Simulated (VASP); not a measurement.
## CuPt6: single point with PBE

The system is CuPt6.

```
CELL_PARAMETERS angstrom
6.11155 0.00000 0.00000
0.00000 6.11155 0.00000
0.00000 0.00000 6.11155
ATOMIC_POSITIONS crystal
Cu 0.00000 0.00000 0.00000
Pt 0.80259 0.50000 0.50000
Pt 0.19741 0.50000 0.50000
Pt 0.50000 0.50000 0.80259
Pt 0.50000 0.50000 0.19741
Pt 0.50000 0.19741 0.50000
Pt 0.50000 0.80259 0.50000
```

The cell was built by a generator and needn't be a form met in nature.

The cell isn't the ideal one: species swapped into the EuB6 type (Pm-3m, No. 221).

```yaml
Program: VASP 6.6.1
Task: single point
Functional: PBE
Potentials_or_basis: VASP PAW PBE potentials, release 64 (Cu, Pt)
Cutoff: 520 eV
k_mesh: 6 × 6 × 6
Occupations: gaussian, width 0.1 eV
Spin: no spin polarisation
Dipole_correction: no
Further_INCAR_settings: ALGO = Fast; EDIFF = 1e-06; NBANDS = 44
```

```json
{"Pressure": "-0.3 GPa", "Largest force": "0.014 eV/Å", "Band gap on the k mesh": "none (metal or under the smearing width)"}
```

Forces on the atoms (eV/Å):
```
Cu   0.000  0.000  0.000
Pt  -0.014  0.000  0.000
Pt   0.014  0.000  0.000
Pt   0.000  0.000 -0.014
Pt   0.000  0.000  0.014
Pt   0.000  0.014  0.000
Pt   0.000 -0.014  0.000
```

Levels at points of the mesh, in eV from the Fermi level:
```tsv
k point	band 32	band 33	band 34	band 35	band 36	band 37	band 38	band 39	band 40	band 41
(0.00, 0.00, 0.00)	-0.77	-0.32	-0.06	0.77	0.77	0.86	0.86	0.86	1.05	1.05
(0.50, 0.00, 0.00)	-0.90	-0.78	-0.50	-0.50	-0.14	0.55	0.85	0.86	1.43	2.62
(0.50, 0.50, 0.00)	-0.44	-0.44	-0.35	-0.35	-0.15	0.03	0.23	0.27	1.26	2.99
(0.50, 0.50, 0.50)	-0.54	-0.54	0.07	0.07	0.07	0.14	0.20	0.27	0.27	1.67
```

Run time: 110 s on 1 thread of Intel(R) Xeon(R) 6975P-C (Granite Rapids) (shared host), peak memory 0.42 GiB.

The run has no spin-orbit coupling, so splittings on Pt are missing.
